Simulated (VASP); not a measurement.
CaBeBC, 4 atoms in the cell. Symmetry: P3m1, No. 156, trigonal system. The conventional cell has a = 3.309 Å, b = 3.309 Å, c = 5.130 Å, α = 90.00°, β = 90.00°, γ = 120.00°. Ca (site symmetry 3m) has 3 C at 2.59 Å and 3 B at 2.73 Å as nearest neighbours. Be (site symmetry 3m) has 3 C at 1.99 Å and 3 B at 2.10 Å as nearest neighbours. B (site symmetry 3m) is surrounded by 1 C at 1.43 Å. C (site symmetry 3m) is surrounded by 1 B at 1.43 Å. The cell was built by a generator and needn't be a form met in nature.

| Item | Value |
| --- | --- |
| Program | VASP 6.6.1 |
| Task | relaxation of cell and atoms |
| Functional | LDA |
| Potentials or basis | VASP PAW LDA potentials, release 64 (Ca_sv, Be, B, C) |
| Cutoff | 600 eV |
| k mesh | 7 × 7 × 4 |
| Occupations | fermi-dirac, width 0.05 eV |
| Spin | no spin polarisation |
| Further INCAR settings | ALGO = Fast; EDIFF = 1e-06; IBRION = 2; EDIFFG = -0.005; NSW = 60; ISIF = 3 |

Potentials or basis: VASP PAW LDA potentials, release 64 (Ca_sv, Be, B, C).

Launch:

```bash
$ cat potpaw_LDA.64/Ca_sv/POTCAR potpaw_LDA.64/Be/POTCAR potpaw_LDA.64/B/POTCAR potpaw_LDA.64/C/POTCAR > POTCAR
$ mpirun -np 1 vasp_std > vasp.out
```

Hardware: 1 thread of Intel(R) Xeon(R) Platinum 8488C (Sapphire Rapids) (shared host).

Task: Estimate the wall time of this run.

Result: Wall time 4.7 min on 1 thread of Intel(R) Xeon(R) Platinum 8488C (Sapphire Rapids) (shared host), peak memory 0.22 GiB. Counts: scf iterations 107, k points 60, ion steps 12.
